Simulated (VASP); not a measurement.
# ScIn (P4/mmm) in VASP: notebook, part 2 of 2

VASP 6.6.1.

## 4. Single point, PBEsol

This run uses another cell than the first one, of 21.95 Å³/atom, 1.041 times its volume.

The input, INCAR:

```
ALGO = Normal
EDIFF = 1E-6
ENCUT = 500
GGA = PS
GGA_COMPAT = F
ISIF = 2
ISMEAR = 1
LASPH = T
LCHARG = F
LREAL = F
LWAVE = F
NBANDS = 19
NELM = 120
PREC = Accurate
SIGMA = 0.1
```

The input, KPOINTS:

```
k-points
0
Gamma
  6 6 4
```

The input, POSCAR:

```
ScIn
1.0
    3.1850808432      0.0000000000      0.0000000000
    0.0000000000      3.1850808432      0.0000000000
    0.0000000000      0.0000000000      4.3275275678
Sc In
1 1
Direct
    0.0000000000      0.0000000000      0.0000000000
    0.5000000000      0.5000000000      0.5000000000
```

Potentials or basis: VASP PAW PBE potentials, release 64 (Sc_sv, In_d).

Command:

```console
> cat potpaw_PBE.64/Sc_sv/POTCAR potpaw_PBE.64/In_d/POTCAR > POTCAR
> mpirun -np 1 vasp_std > vasp.out
```

OUTCAR:

```text
EDIFF = 1E-6
   ENCUT = 500
   GGA = PS
   ISIF = 2
   ISMEAR = 1
   LASPH = T
   LREAL = F
   NELM = 120
   PREC = Accurate

 ion  position               nearest neighbor table
   1  0.000  0.000  0.000-   2 3.12   2 3.12   2 3.12   2 3.12   2 3.12   2 3.12   2 3.12   2 3.12

   2  0.500  0.500  0.500-   1 3.12   1 3.12   1 3.12   1 3.12   1 3.12   1 3.12   1 3.12   1 3.12

  LATTYP: Found a simple tetragonal cell.
 ALAT       =     3.1850808432
 C/A-ratio  =     1.3586868845

  Lattice vectors:

 A1 = (   3.1850808432,   0.0000000000,   0.0000000000)
 A2 = (   0.0000000000,   3.1850808432,   0.0000000000)
 A3 = (   0.0000000000,   0.0000000000,   4.3275275678)

Analysis of symmetry for initial positions (statically):
=====================================================================
 Subroutine PRICEL returns:
 Original cell was already a primitive cell.

 Routine SETGRP: Setting up the symmetry group for a
 simple tetragonal supercell.

 Subroutine GETGRP returns: Found 16 space group operations
 (whereof 16 operations were pure point group operations)
 out of a pool of 16 trial point group operations.

The static configuration has the point symmetry D_4h.

Analysis of symmetry for dynamics (positions and initial velocities):
=====================================================================
 Subroutine PRICEL returns:
 Original cell was already a primitive cell.

 Routine SETGRP: Setting up the symmetry group for a
 simple tetragonal supercell.

 Subroutine GETGRP returns: Found 16 space group operations
 (whereof 16 operations were pure point group operations)
 out of a pool of 16 trial point group operations.

The dynamic configuration has the point symmetry D_4h.

 Subroutine INISYM returns: Found 16 space group operations
 (whereof 16 operations are pure point group operations),
 and found     1 'primitive' translations

----------------------------------------------------------------------------------------

                                     Primitive cell

  volume of cell :      43.9016

  direct lattice vectors                    reciprocal lattice vectors
     3.185080843  0.000000000  0.000000000     0.313963773  0.000000000  0.000000000
     0.000000000  3.185080843  0.000000000     0.000000000  0.313963773  0.000000000
     0.000000000  0.000000000  4.327527568     0.000000000  0.000000000  0.231078828

  length of vectors
     3.185080843  3.185080843  4.327527568     0.313963773  0.313963773  0.231078828

  position of ions in fractional coordinates (direct lattice)
     0.000000000  0.000000000  0.000000000
     0.500000000  0.500000000  0.500000000

  ion indices of the primitive-cell ions
   primitive index   ion index
                 1           1
                 2           2

----------------------------------------------------------------------------------------

 KPOINTS: k-points

Automatic generation of k-mesh.
 Grid dimensions read from file:
 generate k-points for:    6    6    4

 Generating k-lattice:

  Cartesian coordinates                     Fractional coordinates (reciprocal lattice)
     0.052327296  0.000000000  0.000000000     0.166666667  0.000000000  0.000000000
     0.000000000  0.052327296  0.000000000     0.000000000  0.166666667  0.000000000
     0.000000000  0.000000000  0.057769707     0.000000000  0.000000000  0.250000000

  Length of vectors
     0.052327296  0.052327296  0.057769707

  Shift w.r.t. Gamma in fractional coordinates (k-lattice)
     0.000000000  0.000000000  0.000000000

 Subroutine IBZKPT returns following result:
 ===========================================

 Found     30 irreducible k-points:

 Following reciprocal coordinates:
            Coordinates               Weight
  0.000000  0.000000  0.000000      1.000000
  0.166667  0.000000  0.000000      4.000000
  0.333333  0.000000  0.000000      4.000000
  0.500000  0.000000  0.000000      2.000000
  0.166667  0.166667  0.000000      4.000000
  0.333333  0.166667  0.000000      8.000000
[... 16 lines left out ...]
  0.333333  0.000000  0.500000      4.000000
  0.500000  0.000000  0.500000      2.000000
 [... further k-points ...]
   k-points           NKPTS =     30   k-points in BZ     NKDIM =     30   number of bands    NBANDS=     19
   number of dos      NEDOS =    301   number of ions     NIONS =      2
   total plane-waves  NPLWV =  18432
   dimension x,y,z NGX =    24 NGY =   24 NGZ =   32
   dimension x,y,z NGXF=    48 NGYF=   48 NGZF=   64
   ions per type =               1   1
   NGX,Y,Z   is equivalent  to a cutoff of  12.53, 12.53, 12.29 a.u.
   NGXF,Y,Z  is equivalent  to a cutoff of  25.05, 25.05, 24.59 a.u.
 SYSTEM =  unknown system
   PREC   = accura    normal or accurate (medium, high low for compatibility)
   ISTART =      0    job   : 0-new  1-cont  2-samecut
   ICHARG =      2    charge: 1-file 2-atom 10-const
   ISPIN  =      1    spin polarized calculation?
   LNONCOLLINEAR =      F non collinear calculations
   LSORBIT =      F    spin-orbit coupling
   LASPH  =      T    aspherical Exc in radial PAW
   ENCUT  =  500.0 eV  36.75 Ry    6.06 a.u.   5.81  5.81  7.89*2*pi/ulx,y,z
   NELM   =    120;   NELMIN=  2; NELMDL= -5     # of ELM steps
   EDIFF  = 0.1E-05   stopping-criterion for ELM
   LREAL  =      F    real-space projection
   EDIFFG = 0.1E-04   stopping-criterion for IOM
   NSW    =      0    number of steps for IOM
   IBRION =     -1    ionic relax: 0-MD 1-quasi-New 2-CG
   NFREE  =      0    steps in history (QN), initial steepest desc. (CG)
   ISIF   =      2    stress and relaxation
   ISYM   =      2    0-nonsym 1-usesym 2-fastsym
   POTIM  = 0.5000    time-step for ionic-motion
   TEBEG  =    0.0;   TEEND  =   0.0 temperature during run
   PSTRESS=    0.0 pullay stress
   NELECT =      24.0000    total number of electrons
   NUPDOWN=      -1.0000    fix difference up-down
   EMIN   =  10.00;   EMAX   =-10.00  energy-range for DOS
   EFERMI =   0.00;   METHOD = LEGACY
   ISMEAR =     1;   SIGMA  =   0.10  broadening in eV -4-tet -1-fermi 0-gaus
   EFERMI_NEDOS =   21; number of points for ismear=-14 and -15
   IALGO  =     38    algorithm
   IMIX   =      4    mixing-type and parameters
     AMIX     =   0.40;   BMIX     =  1.00
     AMIX_MAG =   1.60;   BMIX_MAG =  1.00
  volume/ion in A,a.u.               =      21.95       148.13
  Fermi-wavevector in a.u.,A,eV,Ry     =   1.338603  2.529592 24.379693  1.791857
  Thomas-Fermi vector in A             =   2.467060
   LORBIT       =      0    0 simple, 1 ext, 2 COOP (PROOUT), +10 PAW based schemes
   GGA     = PS    functional components
   LHFCALC =     F    Hartree Fock is set to
   AEXX    =    0.0000 exact exchange contribution
   IVDW    =     0    specifies the selected vdW correction
   LEPSILON=     F    determine dielectric tensor
   LRPA    =     F    only Hartree local field effects (RPA)
 non-spin polarized calculation
 Methfessel and Paxton  Order N= 1 SIGMA  =   0.10
  energy-cutoff  :      500.00
  volume of cell :       43.90
 maximum number of plane-waves:      1144
 NGX is ok and might be reduce to    24
   NGX = 11   NGY = 11   NGZ = 15

 number of electron      24.0000008 magnetization

 Free energy of the ion-electron system (eV)
  ---------------------------------------------------
  ext. energy  EPLUGINS =         0.00000000
  ---------------------------------------------------
  free energy    TOTEN  =       -10.59967095 eV

  energy without entropy =      -10.59965255  energy(sigma->0) =      -10.59966482

 E-fermi :   6.9058     XC(G=0): -10.8663

 val. band max:        6.8835321879   @ k =   0.1667   0.1667   0.0000
 cond. band min:       6.9249632920   @ k =   0.5000   0.0000   0.2500
 fundamental gap:      0.0414311041
 Fermi energy:         6.9058059348

 k-point     1 :       0.0000    0.0000    0.0000
  band No.  band energies     occupation
      1     -42.6040      2.00000
      2     -21.3833      2.00000
      3     -21.1800      2.00000
      4     -21.1800      2.00000
      5      -7.6214      2.00000
      6      -7.3990      2.00000
[... 11 lines left out ...]
     18      13.0143      0.00000
     19      13.0143      0.00000

 k-point     2 :       0.1667    0.0000    0.0000
  band No.  band energies     occupation
      1     -42.5970      2.00000
      2     -21.3757      2.00000
      3     -21.2515      2.00000
      4     -21.1740      2.00000
      5      -7.5552      2.00000
      6      -7.3459      2.00000
[... 476 lines left out ...]
 k-point    24 :       0.5000    0.0000    0.5000
  band No.  band energies     occupation
      1     -42.5755      2.00000
      2     -21.4568      2.00000
      3     -21.3632      2.00000
      4     -21.1548      2.00000
      5      -7.4507      2.00000
      6      -7.4168      2.00000
[... 11 lines left out ...]
     18      12.0394      0.00000
     19      16.6480      0.00000

 [... further k-points ...]
[... 5 lines left out ...]
  --------------------------------------------------------------------------------------
  -------------------------------------------------------------------------------------
  Total       -0.3760880     -0.3760880     -0.4083737      0.0000000      0.0000000      0.0000000
  in kB      -13.7252179    -13.7252179    -14.9034771      0.0000000      0.0000000      0.0000000
  external PRESSURE =     -14.1179710 kB  Pullay stress =       0.0000000 kB

 VOLUME and BASIS-vectors are now :
 -----------------------------------------------------------------------------
  energy-cutoff  :      500.00
  volume of cell :       43.90
      direct lattice vectors                 reciprocal lattice vectors
     3.185080843  0.000000000  0.000000000     0.313963773  0.000000000  0.000000000
     0.000000000  3.185080843  0.000000000     0.000000000  0.313963773  0.000000000
     0.000000000  0.000000000  4.327527568     0.000000000  0.000000000  0.231078828

 POSITION                                       TOTAL-FORCE (eV/Angst)
 -----------------------------------------------------------------------------------
      0.00000      0.00000      0.00000         0.000000      0.000000      0.000000
      1.59254      1.59254      2.16376         0.000000      0.000000      0.000000
 -----------------------------------------------------------------------------------
    total drift:                                0.000000      0.000000     -0.000000

  FREE ENERGIE OF THE ION-ELECTRON SYSTEM (eV)
  ---------------------------------------------------
  free  energy   TOTEN  =       -10.5996709538 eV

  energy  without entropy=      -10.5996525547  energy(sigma->0) =      -10.59966482
```

stdout:

```text
POSCAR found type information on POSCAR ScIn
 POSCAR found :  2 types and       2 ions
 scaLAPACK will be used
 -----------------------------------------------------------------------------
|                                                                             |
|                                                                             |
|     You enforced a specific xc type in the INCAR file but a different       |
|     I HOPE YOU KNOW WHAT YOU ARE DOING!                                     |
|                                                                             |
 -----------------------------------------------------------------------------

 LDA part: xc-table for (Slater+PW92), standard interpolation
 POSCAR, INCAR and KPOINTS ok, starting setup
 FFT: planning ... GRIDC
 FFT: planning ... GRID_SOFT
 FFT: planning ... GRID
 WAVECAR not read
 entering main loop
```

Wall time 24 s (1 thread of Intel Xeon 8259CL, shared host); peak memory 0.16 GiB.

Results:

* Free energy: -10.5997 eV
* Pressure: -1.4 GPa
* Band gap on the k mesh: zero (band 12 reaches 7.25 eV, above the bottom of band 13 at 6.13 eV)

Stress tensor (GPa, compression positive):
```
-1.37  0.00  0.00
 0.00 -1.37  0.00
 0.00  0.00 -1.49
```

Levels at points of the mesh, in eV from the Fermi level:
| k point | band 8 | band 9 | band 10 | band 11 | band 12 | band 13 | band 14 | band 15 | band 16 | band 17 |
| --- | --- | --- | --- | --- | --- | --- | --- | --- | --- | --- |
| (0.00, 0.00, 0.00) | -14.09 | -14.03 | -8.78 | -0.84 | -0.21 | -0.14 | 2.47 | 2.47 | 3.21 | 5.84 |
| (0.50, 0.00, 0.00) | -14.07 | -13.99 | -5.22 | -4.17 | -1.08 | 0.15 | 1.72 | 2.58 | 4.13 | 5.20 |
| (0.50, 0.50, 0.00) | -14.04 | -13.82 | -3.33 | -1.00 | -1.00 | 0.62 | 0.88 | 0.88 | 3.22 | 3.97 |
| (0.00, 0.00, 0.50) | -14.09 | -14.02 | -7.50 | -4.81 | -0.15 | 1.30 | 1.74 | 1.74 | 3.19 | 8.91 |
| (0.50, 0.00, 0.50) | -14.08 | -13.97 | -5.14 | -2.71 | -1.51 | -0.56 | 2.02 | 2.10 | 2.51 | 3.55 |
| (0.50, 0.50, 0.50) | -13.98 | -13.82 | -2.05 | -2.04 | -2.04 | -0.77 | 2.34 | 3.83 | 3.96 | 3.96 |

Caveat: the k points lie up to 0.36 Å⁻¹ apart; the PAW data sets were made with another functional, which shifts forces and pressure a little; spin-orbit coupling is left out, which moves the levels of the heavy elements.

## 5. The runs side by side

```csv
cell,gap on the mesh (eV),pressure (GPa)
"a = 3.143, b = 3.143, c = 4.270 Å, 2 atoms",none,1.7
"a = 3.164, b = 3.164, c = 4.299 Å, 2 atoms",none,0.0
"a = 3.185, b = 3.185, c = 4.328 Å, 2 atoms",none,-1.4
```

Alike in all rows: task single point; level PBEsol; potentials or basis VASP PAW PBE potentials, release 64 (Sc_sv, In_d); no spin polarisation; k mesh 6 × 6 × 4; cutoff (eV) 500; smearing methfessel-paxton 0.1 eV.

Caveats: all runs use coarse meshes; the PAW data sets were made with another functional, which shifts forces and pressure a little; spin-orbit coupling is left out, which moves the levels of the heavy elements.

Total energies depend on the potentials used, so only differences within one code and one set of settings carry meaning.
